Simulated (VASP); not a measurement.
Wanted: the native input for a VASP 6.6.1 run.

- Task: band structure
- Functional: rSCAN
- Potentials or basis: VASP PAW PBE potentials, release 64 (Ga_d, F)
- Cutoff: 520 eV
- k mesh: 9 × 9 × 9
- Occupations: fermi-dirac, width 0.05 eV
- Spin: no spin polarisation
- Further INCAR settings: ALGO = Normal; EDIFF = 1e-06; NBANDS = 17

The structure of GaF lies in POSCAR:

```
GaF
1.0
    0.0000000000      2.5769602800      2.5769602800
    2.5769602800      0.0000000000      2.5769602800
    2.5769602800      2.5769602800      0.0000000000
Ga F
1 1
Direct
    0.2500000000      0.2500000000      0.2500000000
    0.0000000000      0.0000000000      0.0000000000
```

The cell was built by a generator and needn't be a form met in nature.

One way to write it, as run:

INCAR

```
ALGO     = Normal         # electronic algorithm
EDIFF    = 1E-6           # SCF threshold, eV
ENCUT    = 520            # plane-wave cutoff, eV
ISIF     = 2              # what is computed and relaxed
ISMEAR   = -1             # smearing method
LASPH    = T              # aspherical terms in the spheres
LCHARG   = F              # write CHGCAR
LMIXTAU  = T            
LREAL    = F              # projectors in reciprocal space
LWAVE    = F              # write WAVECAR
METAGGA  = RSCAN          # meta-GGA
NBANDS   = 17             # bands
NELM     = 60             # most SCF steps
PREC     = Accurate       # precision mode
SIGMA    = 0.05           # smearing width, eV
```

KPOINTS

```
k-points
0
Gamma
  9 9 9
```

KPOINTS_OPT

```
path GXWKGLUWLK,UX
15
line-mode
reciprocal
 0.0000000000  0.0000000000  0.0000000000  G
 0.5000000000  0.0000000000  0.5000000000  X

 0.5000000000  0.0000000000  0.5000000000  X
 0.5000000000  0.2500000000  0.7500000000  W

 0.5000000000  0.2500000000  0.7500000000  W
 0.3750000000  0.3750000000  0.7500000000  K

 0.3750000000  0.3750000000  0.7500000000  K
 0.0000000000  0.0000000000  0.0000000000  G

 0.0000000000  0.0000000000  0.0000000000  G
 0.5000000000  0.5000000000  0.5000000000  L

 0.5000000000  0.5000000000  0.5000000000  L
 0.6250000000  0.2500000000  0.6250000000  U

 0.6250000000  0.2500000000  0.6250000000  U
 0.5000000000  0.2500000000  0.7500000000  W

 0.5000000000  0.2500000000  0.7500000000  W
 0.5000000000  0.5000000000  0.5000000000  L

 0.5000000000  0.5000000000  0.5000000000  L
 0.3750000000  0.3750000000  0.7500000000  K

 0.6250000000  0.2500000000  0.6250000000  U
 0.5000000000  0.0000000000  0.5000000000  X
```

Potentials or basis: VASP PAW PBE potentials, release 64 (Ga_d, F).

Launch:

```console
$ cat potpaw_PBE.64/Ga_d/POTCAR potpaw_PBE.64/F/POTCAR > POTCAR
$ mpirun -np 1 vasp_std > vasp.out
```

Results of the run:

```yaml
Pressure: 12.2 GPa
Band_gap_on_the_k_mesh: 1.17 eV, direct
Band_gap_along_the_path: 0.94 eV, direct
```

Caveat: the PAW data sets were made with another functional, which shifts forces and pressure a little; the mesh misses the band edges, which the band path finds closer together.

Run time: 2.1 min on 1 thread of Intel(R) Xeon(R) Platinum 8559C (Emerald Rapids) (shared host), peak memory 0.18 GiB.
